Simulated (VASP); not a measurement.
Set up this calculation in VASP 6.6.1, as the native input.

| Item | Value |
| --- | --- |
| Task | single point |
| Functional | PBE |
| Dispersion | D3(BJ) |
| Potentials or basis | VASP PAW PBE potentials, release 64 (Pt, S, Se) |
| Cutoff | 520 eV |
| k mesh | 12 × 12 × 1 |
| Occupations | gaussian, width 0.1 eV |
| Spin | no spin polarisation |
| Dipole correction | yes |
| Further INCAR settings | ALGO = Normal; EDIFF = 1e-06; NBANDS = 18 |

The structure of PtSeS lies in POSCAR:

```
PtSeS
1.0
    3.4773378628      0.0000000000      0.0000000000
   -1.7386689314      3.0114629267      0.0000000000
    0.0000000000      0.0000000000     23.4142535417
Pt S Se
1 1 1
Direct
    0.0000000000      0.0000000000      0.2618712729
    0.3333333333      0.6666666667      0.3184866328
    0.3333333333      0.6666666667      0.1921906241
```

The cell was built by a generator and needn't be a form met in nature.

The cell isn't the ideal one: the lower layer alone in the bilayer's cell.

The input as run:

INCAR

```
ALGO     = Normal         # electronic algorithm
DIPOL    = 0.5 0.5 0.258
EDIFF    = 1E-6           # SCF threshold, eV
ENCUT    = 520            # plane-wave cutoff, eV
GGA      = PE             # functional
IDIPOL   = 3            
ISIF     = 2              # what is computed and relaxed
ISMEAR   = 0              # smearing method
IVDW     = 12             # dispersion correction
LASPH    = True           # aspherical terms in the spheres
LCHARG   = False          # write CHGCAR
LDIPOL   = True         
LREAL    = False          # projectors in reciprocal space
LWAVE    = False          # write WAVECAR
NBANDS   = 18             # bands
NELM     = 100            # most SCF steps
PREC     = Accurate       # precision mode
SIGMA    = 0.1            # smearing width, eV
```

KPOINTS

```
k-points
0
Gamma
  12 12 1
```

Potentials or basis: VASP PAW PBE potentials, release 64 (Pt, S, Se).

Command:

```console
$ cat potpaw_PBE.64/Pt/POTCAR potpaw_PBE.64/S/POTCAR potpaw_PBE.64/Se/POTCAR > POTCAR
$ mpirun -np 1 vasp_std > vasp.out
```

Results of the run:

| Quantity | Value |
| --- | --- |
| Largest force | 0.091 eV/Å |
| Band gap on the k mesh | none (metal or under the smearing width) |
| Dispersion energy per atom | -0.300 eV |

Run time: 89 s on 1 thread of AMD EPYC 9R45 96-Core Processor (Zen 5) (shared host), peak memory 0.4 GiB.
